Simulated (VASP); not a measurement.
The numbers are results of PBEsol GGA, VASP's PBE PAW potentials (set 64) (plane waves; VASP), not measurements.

Input for VASP

### POSCAR
```
SrBrF
1.0
  4.1799684271   0.0000000000   0.0000000000
  0.0000000000   4.1799684271   0.0000000000
  0.0000000000   0.0000000000   7.3134671507
Sr Br F
2 2 2
Cart
  0.0000000000   2.0899842136   5.9519633779
  2.0899842136   0.0000000000   1.3615037728
  2.0899842136   0.0000000000   4.7341843501
  0.0000000000   2.0899842136   2.5792828006
  2.0899842136   2.0899842136   7.3134671507
  0.0000000000   0.0000000000   7.3134671507
```

File KPOINTS:
```
Regular mesh
0
G
5 5 3
0 0 0
```

INCAR:
```
SYSTEM = SrBrF
PREC = Accurate
ENCUT = 520
EDIFF = 1E-6
NELM = 100
ALGO = Normal
LREAL = .FALSE.
LASPH = .TRUE.
ISMEAR = 0
SIGMA = 0.05
GGA = PS
LMAXMIX = 4
LWAVE = .FALSE.
LCHARG = .FALSE.
IBRION = 2
ISIF = 3
NSW = 60
EDIFFG = -0.02
```

POTCAR, in this order: Sr_sv Br F (PBE.64 set). Program: vasp_std.

What VASP printed:

### OUTCAR
```
 ion  position               nearest neighbor table
   1  0.000  0.500  0.814-   5 2.49   6 2.49   6 2.49   5 2.49   3 3.20   3 3.20   3 3.20   3 3.20
                             4 3.37   4 3.94   2 4.02   2 4.02   2 4.02   2 4.02
   2  0.500  0.000  0.186-   5 2.49   6 2.49   5 2.49   6 2.49   4 3.20   4 3.20   4 3.20   4 3.20
                             3 3.37   3 3.94   1 4.02   1 4.02   1 4.02   1 4.02
   3  0.500  0.000  0.647-   1 3.20   1 3.20   1 3.20   1 3.20   2 3.37   2 3.94
   4  0.000  0.500  0.353-   2 3.20   2 3.20   2 3.20   2 3.20   1 3.37   1 3.94
   5  0.500  0.500  0.000-   1 2.49   2 2.49   2 2.49   1 2.49
   6  0.000  0.000  0.000-   1 2.49   2 2.49   1 2.49   2 2.49
  LATTYP: Found a simple tetragonal cell.
 ALAT       =     4.1799684271
 C/A-ratio  =     1.7496465053
 Subroutine PRICEL returns:
 Original cell was already a primitive cell.
 Subroutine GETGRP returns: Found 16 space group operations
The static configuration has the point symmetry D_2d.
 The point group associated with its full space group is D_4h.
The dynamic configuration has the point symmetry D_2d.
 Subroutine INISYM returns: Found 16 space group operations
 Subroutine IBZKPT returns following result:
 Found     12 irreducible k-points:

 Following reciprocal coordinates:
            Coordinates               Weight
  0.000000  0.000000  0.000000      1.000000
  0.200000  0.000000  0.000000      4.000000
  0.400000  0.000000  0.000000      4.000000
  0.200000  0.200000  0.000000      4.000000
  0.400000  0.200000  0.000000      8.000000
  0.400000  0.400000  0.000000      4.000000
  0.000000  0.000000  0.333333      2.000000
  0.200000  0.000000  0.333333      8.000000
  0.400000  0.000000  0.333333      8.000000
  0.200000  0.200000  0.333333      8.000000
  0.400000  0.200000  0.333333     16.000000
  0.400000  0.400000  0.333333      8.000000
   k-points           NKPTS =     12   k-points in BZ     NKDIM =     12   number of bands    NBANDS=     28
   number of dos      NEDOS =    301   number of ions     NIONS =      6
   total plane-waves  NPLWV =  55296
   dimension x,y,z NGX =    32 NGY =   32 NGZ =   54
...
```

File OSZICAR:
```
       N       E                     dE             d eps       ncg     rms          rms(c)
DAV:   1     0.336915672156E+03    0.33692E+03   -0.23815E+04   672   0.157E+03
DAV:   2    -0.836556022226E+01   -0.34528E+03   -0.33817E+03   904   0.342E+02
DAV:   3    -0.306917317809E+02   -0.22326E+02   -0.22279E+02   940   0.854E+01
DAV:   4    -0.314917377055E+02   -0.80001E+00   -0.79925E+00   976   0.124E+01
DAV:   5    -0.315041854064E+02   -0.12448E-01   -0.12446E-01   856   0.153E+00    0.227E+01
DAV:   6    -0.299144957589E+02    0.15897E+01   -0.77687E+00   760   0.150E+01    0.170E+01
DAV:   7    -0.298654450230E+02    0.49051E-01   -0.69280E-01   956   0.510E+00    0.556E+00
DAV:   8    -0.298618762088E+02    0.35688E-02   -0.49555E-02   860   0.165E+00    0.621E-01
DAV:   9    -0.298640003036E+02   -0.21241E-02   -0.12960E-02  1016   0.658E-01    0.318E-01
DAV:  10    -0.298643015879E+02   -0.30128E-03   -0.24714E-03   760   0.310E-01    0.567E-02
DAV:  11    -0.298643521200E+02   -0.50532E-04   -0.24856E-04   856   0.962E-02    0.435E-02
DAV:  12    -0.298643565832E+02   -0.44632E-05   -0.27656E-05   892   0.312E-02    0.116E-02
DAV:  13    -0.298643587591E+02   -0.21759E-05   -0.40701E-06   632   0.114E-02    0.350E-03
DAV:  14    -0.298643586968E+02    0.62294E-07   -0.12306E-06   504   0.706E-03
   1 F= -.29864359E+02 E0= -.29864359E+02  d E =-.298644E+02
       N       E                     dE             d eps       ncg     rms          rms(c)
DAV:   1    -0.298645228608E+02   -0.16410E-03   -0.13437E-02   732   0.615E-01    0.683E-02
DAV:   2    -0.298645182515E+02    0.46093E-05   -0.46223E-04   764   0.107E-01    0.346E-02
DAV:   3    -0.298645030579E+02    0.15194E-04   -0.18839E-05   808   0.253E-02    0.182E-02
DAV:   4    -0.298644980051E+02    0.50528E-05   -0.14409E-05   836   0.227E-02    0.670E-03
DAV:   5    -0.298644978823E+02    0.12287E-06   -0.12549E-06   500   0.645E-03
   2 F= -.29864498E+02 E0= -.29864498E+02  d E =-.139185E-03
       N       E                     dE             d eps       ncg     rms          rms(c)
DAV:   1    -0.298649280286E+02   -0.43002E-03   -0.12095E-01   672   0.184E+00    0.205E-01
DAV:   2    -0.298648867391E+02    0.41290E-04   -0.41779E-03   764   0.320E-01    0.105E-01
DAV:   3    -0.298647490465E+02    0.13769E-03   -0.17048E-04   812   0.759E-02    0.549E-02
DAV:   4    -0.298647047633E+02    0.44283E-04   -0.13011E-04   828   0.683E-02    0.204E-02
DAV:   5    -0.298647049215E+02   -0.15816E-06   -0.13398E-05   816   0.193E-02    0.112E-02
DAV:   6    -0.298647039170E+02    0.10045E-05   -0.26477E-06   560   0.972E-03    0.365E-03
DAV:   7    -0.298647036322E+02    0.28488E-06   -0.45205E-07   444   0.441E-03
   3 F= -.29864704E+02 E0= -.29864704E+02  d E =-.344935E-03
```

File OUTCAR:
```
------------------------ aborting loop because EDIFF is reached ----------------------------------------
  FORCE on cell =-STRESS in cart. coord.  units (eV):
  Direction    XX          YY          ZZ          XY          YZ          ZX
  --------------------------------------------------------------------------------------
  Total       -0.0413436     -0.0413436     -0.0616361      0.0000000      0.0000000     -0.0000000
  in kB       -0.5179499     -0.5179499     -0.7721739      0.0000000      0.0000000     -0.0000000
  external PRESSURE =      -0.6026912 kB  Pullay stress =       0.0000000 kB
  volume of cell :      127.89
      direct lattice vectors                 reciprocal lattice vectors
     4.184533416  0.000000000  0.000000000     0.238975269  0.000000000  0.000000000
     0.000000000  4.184533416  0.000000000     0.000000000  0.238975269  0.000000000
     0.000000000  0.000000000  7.303594822    -0.000000000  0.000000000  0.136918877
 POSITION                                       TOTAL-FORCE (eV/Angst)
 -----------------------------------------------------------------------------------
      0.00000      2.09227      5.94470         0.000000     -0.000000     -0.011432
      2.09227      0.00000      1.35889        -0.000000      0.000000      0.011432
      2.09227      0.00000      4.72096         0.000000      0.000000     -0.006506
      0.00000      2.09227      2.58264         0.000000      0.000000      0.006506
      2.09227      2.09227      0.00000         0.000000      0.000000     -0.000000
      0.00000      0.00000      0.00000         0.000000     -0.000000     -0.000000
 -----------------------------------------------------------------------------------
    total drift:                                0.000000     -0.000000     -0.000000
  FREE ENERGIE OF THE ION-ELECTRON SYSTEM (eV)
  ---------------------------------------------------
  free  energy   TOTEN  =       -29.8647036322 eV

  energy  without entropy=      -29.8647036322  energy(sigma->0) =      -29.86470363

 reached required accuracy - stopping structural energy minimisation
```
(Selected blocks of OUTCAR.)

**CONTCAR**
```
SrBrF
   1.00000000000000
     4.1845334155405451    0.0000000000000000    0.0000000000000000
     0.0000000000000000    4.1845334155405451    0.0000000000000000
     0.0000000000000000    0.0000000000000000    7.3035948221691296
  Sr              Br              F
     2     2     2
Direct
     0.0000000000000000    0.5000000000000000    0.8139419721563984
     0.5000000000000000    0.0000000000000000    0.1860580278436016
     0.5000000000000000    0.0000000000000000    0.6463882573756116
     0.0000000000000000    0.5000000000000000    0.3536117426243885
     0.5000000000000000    0.5000000000000000    0.0000000000000000
     0.0000000000000000    0.0000000000000000    0.0000000000000000
```

The structure comes from a computed database's SrBrF entry (P4/nmm); how it stands against other phases isn't given here. This run relaxes it. Symmetry was kept, so distortions that lower it aren't found. The start is the result of an earlier pass.
